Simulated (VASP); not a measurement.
# LaAs (P2_1/m) in VASP: single point with PBE

Aim: the single point of LaAs with PBE.

Program: VASP 6.6.1. These are calculated values, not measurements. Logs are shortened: lines on timing, memory, paths and dates and some standing lists are left out, and cuts for length are marked.

## 1. The cell of the first run

The structure is monoclinic, space group P2_1/m (No. 11). The conventional cell has a = 5.076 Å, b = 6.158 Å, c = 5.207 Å, α = 90.00°, β = 117.51°, γ = 90.00°. La (site symmetry m) has 5 As at 3.00 to 3.08 Å within 4.0 Å. As (site symmetry m) has 5 La at 3.00 to 3.08 Å within 4.0 Å.

## 2. Single point, PBE (shear xy strain -5.7%)

Contents of INCAR:

```
PREC     = Accurate       # precision mode
ENCUT    = 510            # plane-wave cutoff, eV
EDIFF    = 1E-6           # SCF threshold, eV
ISMEAR   = -1             # smearing method
SIGMA    = 0.02           # smearing width, eV
LREAL    = False          # projectors in reciprocal space
LASPH    = True           # aspherical terms in the spheres
NELM     = 200            # most SCF steps
ALGO     = Normal         # electronic algorithm
ISIF     = 2              # what is computed and relaxed
LWAVE    = False          # write WAVECAR
LCHARG   = False          # write CHGCAR
GGA      = PE             # functional
NBANDS   = 34             # bands
GGA_COMPAT= False        
LMAXMIX  = 6              # l up to which the mixer works
```

Contents of KPOINTS:

```
regular mesh
0
Gamma
  6 6 4
```

Contents of POSCAR:

```
LaAs
1.0
    5.2047118520     -0.1493752302      0.0000000000
   -2.7317186700      4.5821002983      0.0000000000
    0.0000000000      0.0000000000      6.1581973931
La As
2 2
Direct
    0.3417106765      0.6674212092     -0.0625000000
    0.6582893235      0.3325787908      0.4375000000
    0.3408840030      0.6671712475      0.4375000000
    0.6591159970      0.3328287525      0.9375000000
```

Potentials or basis: VASP PAW PBE potentials, release 64 (La, As_d).

Run with:

```sh
$ cat potpaw_PBE.64/La/POTCAR potpaw_PBE.64/As_d/POTCAR > POTCAR
$ mpirun -np 1 vasp_std > vasp.out
```

OUTCAR:

```text
PREC = Accurate
   ENCUT = 510
   EDIFF = 1E-6
   ISMEAR = -1
   LREAL = False
   LASPH = True
   NELM = 200
   ISIF = 2
   GGA = PE

 ion  position               nearest neighbor table
   1  0.342  0.667  0.938-   4 3.00   4 3.01   4 3.01   3 3.08   3 3.08
   2  0.658  0.333  0.438-   3 3.00   3 3.01   3 3.01   4 3.08   4 3.08
   3  0.341  0.667  0.438-   2 3.00   2 3.01   2 3.01   1 3.08   1 3.08
   4  0.659  0.333  0.938-   1 3.00   1 3.01   1 3.01   2 3.08   2 3.08

  LATTYP: Found a simple monoclinic cell.
 ALAT       =     5.0758986207
 B/A-ratio  =     1.2132230868
 C/A-ratio  =     1.0257996336
 COS(beta)  =    -0.4619494298

  Lattice vectors:

 A1 = (   2.4729931820,   4.4327250681,   0.0000000000)
 A2 = (   0.0000000000,   0.0000000000,  -6.1581973931)
 A3 = (  -5.2047118520,   0.1493752302,   0.0000000000)

Analysis of symmetry for initial positions (statically):
=====================================================================
 Subroutine PRICEL returns:
 Original cell was already a primitive cell.

 Routine SETGRP: Setting up the symmetry group for a
 simple monoclinic supercell.

 Subroutine GETGRP returns: Found  4 space group operations
 (whereof  1 operations were pure point group operations)
 out of a pool of  4 trial point group operations.

The static configuration has the point symmetry C_1 .
 The point group associated with its full space group is C_2h.

Analysis of symmetry for dynamics (positions and initial velocities):
=====================================================================
 Subroutine PRICEL returns:
 Original cell was already a primitive cell.

 Routine SETGRP: Setting up the symmetry group for a
 simple monoclinic supercell.

 Subroutine GETGRP returns: Found  4 space group operations
 (whereof  1 operations were pure point group operations)
 out of a pool of  4 trial point group operations.

The dynamic configuration has the point symmetry C_1 .
 The point group associated with its full space group is C_2h.

 Subroutine INISYM returns: Found  4 space group operations
 (whereof  1 operations are pure point group operations),
 and found     1 'primitive' translations

----------------------------------------------------------------------------------------

                                     Primitive cell

  volume of cell :     144.3510

  direct lattice vectors                    reciprocal lattice vectors
     5.204711852 -0.149375230  0.000000000     0.195478253  0.116538609  0.000000000
    -2.731718670  4.582100298  0.000000000     0.006372538  0.222039658  0.000000000
     0.000000000  0.000000000  6.158197393     0.000000000  0.000000000  0.162385181

  length of vectors
     5.206854945  5.334597458  6.158197393     0.227580744  0.222131085  0.162385181

  position of ions in fractional coordinates (direct lattice)
     0.341710677  0.667421209  0.937500000
     0.658289324  0.332578791  0.437500000
     0.340884003  0.667171248  0.437500000
     0.659115997  0.332828752  0.937500000

  ion indices of the primitive-cell ions
   primitive index   ion index
                 1           1
                 2           2
                 3           3
                 4           4

----------------------------------------------------------------------------------------

 KPOINTS: regular mesh

Automatic generation of k-mesh.
 Grid dimensions read from file:
 generate k-points for:    6    6    4

 Generating k-lattice:

  Cartesian coordinates                     Fractional coordinates (reciprocal lattice)
     0.032579709  0.019423101  0.000000000     0.166666667  0.000000000  0.000000000
     0.001062090  0.037006610  0.000000000     0.000000000  0.166666667  0.000000000
     0.000000000  0.000000000  0.040596295     0.000000000  0.000000000  0.250000000

  Length of vectors
     0.037930124  0.037021847  0.040596295

  Shift w.r.t. Gamma in fractional coordinates (k-lattice)
     0.000000000  0.000000000  0.000000000

 Subroutine IBZKPT returns following result:
 ===========================================

 Found     60 irreducible k-points:

 Following reciprocal coordinates:
            Coordinates               Weight
  0.000000  0.000000  0.000000      1.000000
  0.166667  0.000000  0.000000      2.000000
  0.333333  0.000000  0.000000      2.000000
  0.500000  0.000000  0.000000      1.000000
  0.000000  0.166667  0.000000      2.000000
  0.166667  0.166667  0.000000      2.000000
[... 16 lines left out ...]
  0.333333  0.000000  0.250000      4.000000
  0.500000  0.000000  0.250000      2.000000
 [... further k-points ...]
   k-points           NKPTS =     60   k-points in BZ     NKDIM =     60   number of bands    NBANDS=     34
   number of dos      NEDOS =    301   number of ions     NIONS =      4
   total plane-waves  NPLWV =  76800
   dimension x,y,z NGX =    40 NGY =   40 NGZ =   48
   dimension x,y,z NGXF=    80 NGYF=   80 NGZF=   96
   ions per type =               2   2
   NGX,Y,Z   is equivalent  to a cutoff of  12.77, 12.47, 12.96 a.u.
   NGXF,Y,Z  is equivalent  to a cutoff of  25.54, 24.93, 25.92 a.u.
 SYSTEM =  unknown system
   PREC   = accura    normal or accurate (medium, high low for compatibility)
   ISTART =      0    job   : 0-new  1-cont  2-samecut
   ICHARG =      2    charge: 1-file 2-atom 10-const
   ISPIN  =      1    spin polarized calculation?
   LNONCOLLINEAR =      F non collinear calculations
   LSORBIT =      F    spin-orbit coupling
   LASPH  =      T    aspherical Exc in radial PAW
   ENCUT  =  510.0 eV  37.48 Ry    6.12 a.u.   9.59  9.82 11.34*2*pi/ulx,y,z
   NELM   =    200;   NELMIN=  2; NELMDL= -5     # of ELM steps
   EDIFF  = 0.1E-05   stopping-criterion for ELM
   LREAL  =      F    real-space projection
   EDIFFG = 0.1E-04   stopping-criterion for IOM
   NSW    =      0    number of steps for IOM
   IBRION =     -1    ionic relax: 0-MD 1-quasi-New 2-CG
   NFREE  =      0    steps in history (QN), initial steepest desc. (CG)
   ISIF   =      2    stress and relaxation
   ISYM   =      2    0-nonsym 1-usesym 2-fastsym
   POTIM  = 0.5000    time-step for ionic-motion
   TEBEG  =    0.0;   TEEND  =   0.0 temperature during run
   PSTRESS=    0.0 pullay stress
   NELECT =      52.0000    total number of electrons
   NUPDOWN=      -1.0000    fix difference up-down
   EMIN   =  10.00;   EMAX   =-10.00  energy-range for DOS
   EFERMI =   0.00;   METHOD = LEGACY
   ISMEAR =    -1;   SIGMA  =   0.02  broadening in eV -4-tet -1-fermi 0-gaus
   EFERMI_NEDOS =   21; number of points for ismear=-14 and -15
   IALGO  =     38    algorithm
   IMIX   =      4    mixing-type and parameters
     AMIX     =   0.40;   BMIX     =  1.00
     AMIX_MAG =   1.60;   BMIX_MAG =  1.00
  volume/ion in A,a.u.               =      36.09       243.53
  Fermi-wavevector in a.u.,A,eV,Ry     =   1.164848  2.201244 18.461358  1.356872
  Thomas-Fermi vector in A             =   2.301381
   LORBIT       =      0    0 simple, 1 ext, 2 COOP (PROOUT), +10 PAW based schemes
   GGA     = PE    functional components
   LHFCALC =     F    Hartree Fock is set to
   AEXX    =    0.0000 exact exchange contribution
   IVDW    =     0    specifies the selected vdW correction
   LEPSILON=     F    determine dielectric tensor
   LRPA    =     F    only Hartree local field effects (RPA)
 non-spin polarized calculation
  energy-cutoff  :      510.00
  volume of cell :      144.35
 maximum number of plane-waves:      3800
 NGX is ok and might be reduce to    40
   NGX = 19   NGY = 19   NGZ = 23

 number of electron      52.0000017 magnetization

 Free energy of the ion-electron system (eV)
  ---------------------------------------------------
  ext. energy  EPLUGINS =         0.00000000
  ---------------------------------------------------
  free energy    TOTEN  =       -24.51588143 eV

  energy without entropy =      -24.51583812  energy(sigma->0) =      -24.51585978

 E-fermi :   3.9224     XC(G=0):  -8.6704

 val. band max:        3.8371475523   @ k =   0.0000   0.0000   0.0000
 cond. band min:       4.0217177641   @ k =   0.3333   0.3333   0.0000
 fundamental gap:      0.1845702118
 Fermi energy:         3.9224300147

 k-point     1 :       0.0000    0.0000    0.0000
  band No.  band energies     occupation
      1     -30.1910      2.00000
      2     -30.1860      2.00000
      3     -30.1857      2.00000
      4     -30.1848      2.00000
      5     -30.1845      2.00000
      6     -30.1844      2.00000
[... 26 lines left out ...]
     33       6.1448      0.00000
     34       6.1623      0.00000

 k-point     2 :       0.1667    0.0000    0.0000
  band No.  band energies     occupation
      1     -30.1909      2.00000
      2     -30.1863      2.00000
      3     -30.1859      2.00000
      4     -30.1848      2.00000
      5     -30.1845      2.00000
      6     -30.1843      2.00000
[... 26 lines left out ...]
     33       6.1495      0.00000
     34       6.1568      0.00000

 k-point     3 :       0.3333    0.0000    0.0000
  band No.  band energies     occupation
      1     -30.1905      2.00000
      2     -30.1877      2.00000
      3     -30.1857      2.00000
      4     -30.1848      2.00000
      5     -30.1844      2.00000
      6     -30.1843      2.00000
[... 26 lines left out ...]
     33       6.1317      0.00000
     34       6.1417      0.00000

 k-point     4 :       0.5000    0.0000    0.0000
  band No.  band energies     occupation
      1     -30.1898      2.00000
      2     -30.1889      2.00000
      3     -30.1856      2.00000
      4     -30.1847      2.00000
      5     -30.1844      2.00000
      6     -30.1843      2.00000
[... 26 lines left out ...]
     33       6.1107      0.00000
     34       6.1318      0.00000

 k-point     5 :       0.0000    0.1667    0.0000
  band No.  band energies     occupation
      1     -30.1909      2.00000
      2     -30.1860      2.00000
      3     -30.1859      2.00000
      4     -30.1848      2.00000
      5     -30.1847      2.00000
      6     -30.1843      2.00000
[... 621 lines left out ...]
 k-point    22 :       0.1667    0.0000    0.2500
  band No.  band energies     occupation
      1     -30.1894      2.00000
      2     -30.1862      2.00000
      3     -30.1858      2.00000
      4     -30.1849      2.00000
      5     -30.1845      2.00000
      6     -30.1844      2.00000
[... 26 lines left out ...]
     33       6.1540      0.00000
     34       6.1615      0.00000

 k-point    23 :       0.3333    0.0000    0.2500
  band No.  band energies     occupation
      1     -30.1893      2.00000
      2     -30.1874      2.00000
      3     -30.1857      2.00000
      4     -30.1848      2.00000
      5     -30.1845      2.00000
      6     -30.1844      2.00000
[... 26 lines left out ...]
     33       6.0932      0.00000
     34       6.1465      0.00000

 k-point    24 :       0.5000    0.0000    0.2500
  band No.  band energies     occupation
      1     -30.1888      2.00000
      2     -30.1883      2.00000
      3     -30.1856      2.00000
      4     -30.1848      2.00000
      5     -30.1844      2.00000
      6     -30.1844      2.00000
[... 26 lines left out ...]
     33       6.0756      0.00000
     34       6.1053      0.00000

 [... further k-points ...]

------------------------ aborting loop because EDIFF is reached ----------------------------------------

  FORCE on cell =-STRESS in cart. coord.  units (eV):
  Direction    XX          YY          ZZ          XY          YZ          ZX
  --------------------------------------------------------------------------------------
  -------------------------------------------------------------------------------------
  Total       -0.0128979      0.1114163     -0.2235044      0.0971156      0.0000000      0.0000000
  in kB       -0.1431560      1.2366293     -2.4807156      1.0779037      0.0000000      0.0000000
  external PRESSURE =      -0.4624141 kB  Pullay stress =       0.0000000 kB

 VOLUME and BASIS-vectors are now :
 -----------------------------------------------------------------------------
  energy-cutoff  :      510.00
  volume of cell :      144.35
      direct lattice vectors                 reciprocal lattice vectors
     5.204711852 -0.149375230  0.000000000     0.195478253  0.116538609  0.000000000
    -2.731718670  4.582100298  0.000000000     0.006372538  0.222039658  0.000000000
     0.000000000  0.000000000  6.158197393     0.000000000  0.000000000  0.162385181

 POSITION                                       TOTAL-FORCE (eV/Angst)
 -----------------------------------------------------------------------------------
     -0.04470      3.00715      5.77331         0.004708     -0.000143      0.000000
      2.51769      1.42558      2.69421        -0.004708      0.000143      0.000000
     -0.04832      3.00613      2.69421         0.003742      0.000101     -0.000000
      2.52131      1.42660      5.77331        -0.003742     -0.000101      0.000000
 -----------------------------------------------------------------------------------
    total drift:                                0.000000     -0.000000     -0.000000

  FREE ENERGIE OF THE ION-ELECTRON SYSTEM (eV)
  ---------------------------------------------------
  free  energy   TOTEN  =       -24.5158814302 eV

  energy  without entropy=      -24.5158381239  energy(sigma->0) =      -24.51585978
```

Wall time 5.5 min (1 thread of Intel Xeon Platinum 8259CL at 2.50GHz (Skylake/Cascade Lake), shared host); peak memory 0.45 GiB.

What came out:

* Free energy: -24.5159 eV
* Pressure: 0.0 GPa
* Largest force: 0.005 eV/Å
* Band gap on the k mesh: 0.18 eV (least direct gap 0.42 eV)

Forces in eV/Å, atoms in the order of the input:
```
La   0.005  0.000  0.000
La  -0.005  0.000  0.000
As   0.004  0.000  0.000
As  -0.004  0.000  0.000
```

Caveat: the cell differs from its parent crystal (shear xy strain -5.7%); the structure was generated, so it needn't be the stable form of LaAs; semilocal functionals underestimate gaps, and a narrow one can read as zero; spin-orbit coupling is left out, which moves the levels of the heavy elements. A k mesh can miss the band edges.
